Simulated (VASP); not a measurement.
# ThP (F-43m) in VASP: further runs

The runs below take ThP through single point, with PBE.

Program: VASP 6.6.1. These are calculated values, not measurements. Logs are shortened: lines on timing, memory, paths and dates and some standing lists are left out, and cuts for length are marked.

## (1) The cell of the first run

The structure is cubic, space group F-43m (No. 216). Conventional cell: a = 6.641 Å, b = 6.641 Å, c = 6.641 Å, α = 90.00°, β = 90.00°, γ = 90.00°. Within 3.8 Å of Th (site symmetry -43m) lie 4 P at 2.88 Å. P (site symmetry -43m) has 4 Th at 2.88 Å within 3.8 Å.

## (2) Single point, PBE

INCAR reads:

```
PREC     = Accurate       # precision mode
ENCUT    = 520            # plane-wave cutoff, eV
EDIFF    = 1E-7           # SCF threshold, eV
ISMEAR   = 0              # smearing method
SIGMA    = 0.05           # smearing width, eV
LREAL    = False          # projectors in reciprocal space
LASPH    = True           # aspherical terms in the spheres
NELM     = 100            # most SCF steps
ALGO     = Normal         # electronic algorithm
ISIF     = 2              # what is computed and relaxed
LWAVE    = False          # write WAVECAR
LCHARG   = False          # write CHGCAR
GGA      = PE             # functional
NBANDS   = 16             # bands
```

KPOINTS reads:

```
regular mesh
0
Gamma
  6 6 6
```

POSCAR reads:

```
ThP
1.0
    0.0000000000      3.3205706185      3.3205706185
    3.3205706185      0.0000000000      3.3205706185
    3.3205706185      3.3205706185      0.0000000000
Th P
1 1
Direct
    0.0000000000      0.0000000000      0.0000000000
    0.2500000000      0.2500000000      0.2500000000
```

Potentials or basis: VASP PAW PBE potentials, release 64 (Th, P).

Run with:

```
cat potpaw_PBE.64/Th/POTCAR potpaw_PBE.64/P/POTCAR > POTCAR
mpirun -np 1 vasp_std > vasp.out
```

OUTCAR:

```text
PREC = Accurate
   ENCUT = 520
   EDIFF = 1E-7
   ISMEAR = 0
   LREAL = False
   LASPH = True
   NELM = 100
   ISIF = 2
   GGA = PE

 ion  position               nearest neighbor table
   1  0.000  0.000  0.000-   2 2.88   2 2.88   2 2.88   2 2.88
   2  0.250  0.250  0.250-   1 2.88   1 2.88   1 2.88   1 2.88

  LATTYP: Found a face centered cubic cell.
 ALAT       =     6.6411412370

  Lattice vectors:

 A1 = (   0.0000000000,   3.3205706185,   3.3205706185)
 A2 = (   3.3205706185,   0.0000000000,   3.3205706185)
 A3 = (   3.3205706185,   3.3205706185,   0.0000000000)

Analysis of symmetry for initial positions (statically):
=====================================================================
 Subroutine PRICEL returns:
 Original cell was already a primitive cell.

 Routine SETGRP: Setting up the symmetry group for a
 face centered cubic supercell.

 Subroutine GETGRP returns: Found 24 space group operations
 (whereof 24 operations were pure point group operations)
 out of a pool of 48 trial point group operations.

The static configuration has the point symmetry T_d .

Analysis of symmetry for dynamics (positions and initial velocities):
=====================================================================
 Subroutine PRICEL returns:
 Original cell was already a primitive cell.

 Routine SETGRP: Setting up the symmetry group for a
 face centered cubic supercell.

 Subroutine GETGRP returns: Found 24 space group operations
 (whereof 24 operations were pure point group operations)
 out of a pool of 48 trial point group operations.

The dynamic configuration has the point symmetry T_d .

 Subroutine INISYM returns: Found 24 space group operations
 (whereof 24 operations are pure point group operations),
 and found     1 'primitive' translations

----------------------------------------------------------------------------------------

                                     Primitive cell

  volume of cell :      73.2265

  direct lattice vectors                    reciprocal lattice vectors
     0.000000000  3.320570619  3.320570619    -0.150576530  0.150576530  0.150576530
     3.320570619  0.000000000  3.320570619     0.150576530 -0.150576530  0.150576530
     3.320570619  3.320570619  0.000000000     0.150576530  0.150576530 -0.150576530

  length of vectors
     4.695996004  4.695996004  4.695996004     0.260806200  0.260806200  0.260806200

  position of ions in fractional coordinates (direct lattice)
     0.000000000  0.000000000  0.000000000
     0.250000000  0.250000000  0.250000000

  ion indices of the primitive-cell ions
   primitive index   ion index
                 1           1
                 2           2

----------------------------------------------------------------------------------------

 KPOINTS: regular mesh

Automatic generation of k-mesh.
 Grid dimensions read from file:
 generate k-points for:    6    6    6

 Generating k-lattice:

  Cartesian coordinates                     Fractional coordinates (reciprocal lattice)
    -0.025096088  0.025096088  0.025096088     0.166666667  0.000000000  0.000000000
     0.025096088 -0.025096088  0.025096088     0.000000000  0.166666667  0.000000000
     0.025096088  0.025096088 -0.025096088     0.000000000  0.000000000  0.166666667

  Length of vectors
     0.043467700  0.043467700  0.043467700

  Shift w.r.t. Gamma in fractional coordinates (k-lattice)
     0.000000000  0.000000000  0.000000000

 Subroutine IBZKPT returns following result:
 ===========================================

 Found     16 irreducible k-points:

 Following reciprocal coordinates:
            Coordinates               Weight
  0.000000  0.000000  0.000000      1.000000
  0.166667  0.000000  0.000000      8.000000
  0.333333  0.000000  0.000000      8.000000
  0.500000  0.000000  0.000000      4.000000
  0.166667  0.166667  0.000000      6.000000
  0.333333  0.166667  0.000000     24.000000
[... 8 lines left out ...]
 -0.333333  0.333333  0.166667     24.000000
 -0.333333  0.500000  0.166667     12.000000
   k-points           NKPTS =     16   k-points in BZ     NKDIM =     16   number of bands    NBANDS=     16
   number of dos      NEDOS =    301   number of ions     NIONS =      2
   total plane-waves  NPLWV =  46656
   dimension x,y,z NGX =    36 NGY =   36 NGZ =   36
   dimension x,y,z NGXF=    72 NGYF=   72 NGZF=   72
   ions per type =               1   1
   NGX,Y,Z   is equivalent  to a cutoff of  12.74, 12.74, 12.74 a.u.
   NGXF,Y,Z  is equivalent  to a cutoff of  25.49, 25.49, 25.49 a.u.
 SYSTEM =  unknown system
   PREC   = accura    normal or accurate (medium, high low for compatibility)
   ISTART =      0    job   : 0-new  1-cont  2-samecut
   ICHARG =      2    charge: 1-file 2-atom 10-const
   ISPIN  =      1    spin polarized calculation?
   LNONCOLLINEAR =      F non collinear calculations
   LSORBIT =      F    spin-orbit coupling
   LASPH  =      T    aspherical Exc in radial PAW
   ENCUT  =  520.0 eV  38.22 Ry    6.18 a.u.   8.73  8.73  8.73*2*pi/ulx,y,z
   NELM   =    100;   NELMIN=  2; NELMDL= -5     # of ELM steps
   EDIFF  = 0.1E-06   stopping-criterion for ELM
   LREAL  =      F    real-space projection
   EDIFFG = 0.1E-05   stopping-criterion for IOM
   NSW    =      0    number of steps for IOM
   IBRION =     -1    ionic relax: 0-MD 1-quasi-New 2-CG
   NFREE  =      0    steps in history (QN), initial steepest desc. (CG)
   ISIF   =      2    stress and relaxation
   ISYM   =      2    0-nonsym 1-usesym 2-fastsym
   POTIM  = 0.5000    time-step for ionic-motion
   TEBEG  =    0.0;   TEEND  =   0.0 temperature during run
   PSTRESS=    0.0 pullay stress
   NELECT =      17.0000    total number of electrons
   NUPDOWN=      -1.0000    fix difference up-down
   EMIN   =  10.00;   EMAX   =-10.00  energy-range for DOS
   EFERMI =   0.00;   METHOD = LEGACY
   ISMEAR =     0;   SIGMA  =   0.05  broadening in eV -4-tet -1-fermi 0-gaus
   EFERMI_NEDOS =   21; number of points for ismear=-14 and -15
   IALGO  =     38    algorithm
   IMIX   =      4    mixing-type and parameters
     AMIX     =   0.40;   BMIX     =  1.00
     AMIX_MAG =   1.60;   BMIX_MAG =  1.00
  volume/ion in A,a.u.               =      36.61       247.08
  Fermi-wavevector in a.u.,A,eV,Ry     =   1.006163  1.901373 13.774053  1.012364
  Thomas-Fermi vector in A             =   2.138888
   LORBIT       =      0    0 simple, 1 ext, 2 COOP (PROOUT), +10 PAW based schemes
   GGA     = PE    functional components
   LHFCALC =     F    Hartree Fock is set to
   AEXX    =    0.0000 exact exchange contribution
   IVDW    =     0    specifies the selected vdW correction
   LEPSILON=     F    determine dielectric tensor
   LRPA    =     F    only Hartree local field effects (RPA)
 non-spin polarized calculation
 Gauss-broadening in eV      SIGMA  =   0.05
  energy-cutoff  :      520.00
  volume of cell :       73.23
 maximum number of plane-waves:      1994
   NGX = 17   NGY = 17   NGZ = 17

 number of electron      17.0000000 magnetization

 Free energy of the ion-electron system (eV)
  ---------------------------------------------------
  ext. energy  EPLUGINS =         0.00000000
  ---------------------------------------------------
  free energy    TOTEN  =       -14.21751851 eV

  energy without entropy =      -14.21346851  energy(sigma->0) =      -14.21549351

 E-fermi :   4.4717     XC(G=0):  -8.7452

 val. band max:        4.4539034874   @ k =   0.5000   0.3333   0.1667
 cond. band min:       4.5065505969   @ k =   0.1667   0.1667   0.0000
 fundamental gap:      0.0526471095
 Fermi energy:         4.4716879117

 k-point     1 :       0.0000    0.0000    0.0000
  band No.  band energies     occupation
      1     -36.1775      2.00000
      2     -13.9351      2.00000
      3     -13.9351      2.00000
      4     -13.9351      2.00000
      5      -5.9675      2.00000
      6       1.2542      2.00000
[... 8 lines left out ...]
     15       6.0099      0.00000
     16       6.0099      0.00000

 k-point     2 :       0.1667    0.0000    0.0000
  band No.  band energies     occupation
      1     -36.1759      2.00000
      2     -14.0121      2.00000
      3     -13.9444      2.00000
      4     -13.9444      2.00000
      5      -5.7841      2.00000
      6       1.0698      2.00000
[... 8 lines left out ...]
     15       6.0136      0.00000
     16       6.1497      0.00000

 k-point     3 :       0.3333    0.0000    0.0000
  band No.  band energies     occupation
      1     -36.1728      2.00000
      2     -14.1584      2.00000
      3     -13.9629      2.00000
      4     -13.9629      2.00000
      5      -5.4429      2.00000
      6       1.1204      2.00000
[... 8 lines left out ...]
     15       6.0211      0.00000
     16       6.3461      0.00000

 k-point     4 :       0.5000    0.0000    0.0000
  band No.  band energies     occupation
      1     -36.1712      2.00000
      2     -14.2281      2.00000
      3     -13.9721      2.00000
      4     -13.9721      2.00000
      5      -5.2883      2.00000
      6       1.3752      2.00000
[... 8 lines left out ...]
     15       6.0248      0.00000
     16       6.4902      0.00000
[... 172 lines left out ...]
 k-point    14 :       0.5000    0.3333    0.1667
  band No.  band energies     occupation
      1     -36.1707      2.00000
      2     -14.1754      2.00000
      3     -14.0374      2.00000
      4     -13.9929      2.00000
      5      -5.1971      2.00000
      6       0.8939      2.00000
[... 8 lines left out ...]
     15       6.1106      0.00000
     16       6.1177      0.00000

 k-point    15 :      -0.3333    0.3333    0.1667
  band No.  band energies     occupation
      1     -36.1697      2.00000
      2     -14.1940      2.00000
      3     -14.0649      2.00000
      4     -14.0064      2.00000
      5      -5.0836      2.00000
      6       1.2216      2.00000
[... 8 lines left out ...]
     15       6.1100      0.00000
     16       6.2187      0.00000

 k-point    16 :      -0.3333    0.5000    0.1667
  band No.  band energies     occupation
      1     -36.1692      2.00000
      2     -14.2072      2.00000
      3     -14.0595      2.00000
      4     -14.0273      2.00000
      5      -5.0249      2.00000
      6       0.8784      2.00000
[... 8 lines left out ...]
     15       6.1296      0.00000
     16       6.1506      0.00000

------------------------ aborting loop because EDIFF is reached ----------------------------------------

  FORCE on cell =-STRESS in cart. coord.  units (eV):
  Direction    XX          YY          ZZ          XY          YZ          ZX
  --------------------------------------------------------------------------------------
  -------------------------------------------------------------------------------------
  Total       -2.3768376     -2.3768376     -2.3768376      0.0000000      0.0000000     -0.0000000
  in kB      -52.0046205    -52.0046205    -52.0046205      0.0000000      0.0000000     -0.0000000
  external PRESSURE =     -52.0046205 kB  Pullay stress =       0.0000000 kB

 VOLUME and BASIS-vectors are now :
 -----------------------------------------------------------------------------
  energy-cutoff  :      520.00
  volume of cell :       73.23
      direct lattice vectors                 reciprocal lattice vectors
     0.000000000  3.320570619  3.320570619    -0.150576530  0.150576530  0.150576530
     3.320570619  0.000000000  3.320570619     0.150576530 -0.150576530  0.150576530
     3.320570619  3.320570619  0.000000000     0.150576530  0.150576530 -0.150576530

 POSITION                                       TOTAL-FORCE (eV/Angst)
 -----------------------------------------------------------------------------------
      0.00000      0.00000      0.00000         0.000000      0.000000      0.000000
      1.66029      1.66029      1.66029        -0.000000     -0.000000     -0.000000
 -----------------------------------------------------------------------------------
    total drift:                                0.000000      0.000000      0.000000

  FREE ENERGIE OF THE ION-ELECTRON SYSTEM (eV)
  ---------------------------------------------------
  free  energy   TOTEN  =       -14.2175185087 eV

  energy  without entropy=      -14.2134685062  energy(sigma->0) =      -14.21549351
```

Wall time 12 s (1 thread of Intel Xeon 6975P-C (Granite Rapids), shared host); peak memory 0.21 GiB.

Results:

| Property | Result |
| --- | --- |
| Free energy | -14.2175 eV |
| Pressure | -5.2 GPa |
| Band gap on the k mesh | zero (an odd number of electrons rules out a gap without spin polarisation) |

Caveat: the pressure is far from zero, so the cell isn’t at rest at this level; spin-orbit coupling is left out, which moves the levels of the heavy elements.

## (3) Single point, PBE, non-collinear spin, zero start, spin-orbit coupling

This run uses another cell than the first one, of 33.24 Å³/atom.

INCAR reads:

```
SYSTEM = ThP
ALGO = Normal
EDIFF = 1E-6
ENCUT = 520
GGA = PE
GGA_COMPAT = .FALSE.
ISIF = 2
ISMEAR = 0
LASPH = .TRUE.
LCHARG = .FALSE.
LMAXMIX = 6
LNONCOLLINEAR = .TRUE.
LORBIT = 11
LORBMOM = .TRUE.
LREAL = .FALSE.
LSORBIT = .TRUE.
LWAVE = .FALSE.
MAGMOM = 0 0 0 0 0 0
NBANDS = 29
NELM = 150
PREC = Accurate
SIGMA = 0.05
```

KPOINTS reads:

```
k-points
0
G
  10 10 10
  0 0 0
```

POSCAR reads:

```
ThP
1.0
    0.0000000000      3.2152976008      3.2152976008
    3.2152976008      0.0000000000      3.2152976008
    3.2152976008      3.2152976008      0.0000000000
Th P
1 1
Direct
    0.0000000000      0.0000000000      0.0000000000
    0.2500000000      0.2500000000      0.2500000000
```

Potentials or basis: VASP PAW PBE potentials, release 64 (Th, P).

Run with:

```
cat potpaw_PBE.64/Th/POTCAR potpaw_PBE.64/P/POTCAR > POTCAR
mpirun -np 1 vasp_ncl > vasp.out
```

It took 3.1 min on 1 thread of Intel Xeon 6975P-C (Granite Rapids), shared host; peak memory 0.52 GiB.

The run converged. Its results:

```
Free energy                                           : -15.7570 eV
Pressure                                              : 0.0 GPa
Net moment                                            : 0.00 μB per cell
Valence electrons inside the program's atomic spheres : Th 9.34; P 2.59
```

Moments on the atoms (μB; x, y, z):
```
Th  0.00 0.00 0.00
P   0.00 0.00 0.00
```

(Continued in part 2 of 2.)
